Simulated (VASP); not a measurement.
Here is the system:

```
CELL_PARAMETERS angstrom
      9.65845    -2.08611    -0.00471
      9.65845     2.08611    -0.00471
      9.20962     0.00000     3.58055
ATOMIC_POSITIONS crystal
  Bi 0.40057 0.40057 0.40057
  Bi 0.59943 0.59943 0.59943
  Se 0.00000 0.00000 0.00000
  Se 0.21174 0.21174 0.21174
  Se 0.78826 0.78826 0.78826
```

Computed with PBE GGA with D3 dispersion (zero damping), VASP's PBE PAW potentials (set 64) (plane waves; VASP 6.6.1). Settings: 520 eV cut-off, 7×7×7 Γ-centred mesh, tetrahedra with Blöchl corrections, potentials Bi_d Se.

Unless said otherwise, spin-orbit coupling is left out, though it shifts the bands of the heavy elements here.

Q: Tabulate the total density of states (states/eV per cell) against energy (eV; zero at the valence-band maximum or, without a gap, the Fermi level).

A: 
```
E (eV) | DOS (states/eV)
    -9.96 | ############### 2.92
    -9.56 | ##### 0.95
    -9.26 | ### 0.67
    -8.87 | ### 0.58
    -8.57 | # 0.13
    -8.18 |  0.00
    -7.88 |  0.00
    -7.49 |  0.00
    -7.19 |  0.00
    -6.79 |  0.00
    -6.50 |  0.00
    -6.10 |  0.00
    -5.80 |  0.00
    -5.41 |  0.00
    -5.01 | ####### 1.42
    -4.72 | ############ 2.39
    -4.32 | ######## 1.62
    -4.02 | ################# 3.36
    -3.63 | ###################### 4.51
    -3.33 | ########################### 5.53
    -2.94 | ################## 3.59
    -2.64 | ############################## 6.03
    -2.25 | ###################### 4.36
    -1.95 | ############# 2.56
    -1.55 | #################### 3.93
    -1.26 | ########################### 5.40
    -0.86 | ######################### 5.05
    -0.47 | ###### 1.12
    -0.17 |  0.02
     0.23 |  0.00
     0.52 |  0.04
     0.92 | ## 0.49
     1.21 | ########## 1.98
     1.61 | ################## 3.63
     1.91 | ##################### 4.15
     2.30 | ################## 3.60
     2.60 | ############### 3.01
     2.99 | ############ 2.40
     3.29 | ######### 1.79
     3.69 | ###### 1.27
```
Within 2 eV below the valence-band maximum the largest weight inside VASP's projection spheres is Se p.

The compound is Bi2Se3 in the tetradymite structure. It was relaxed first.
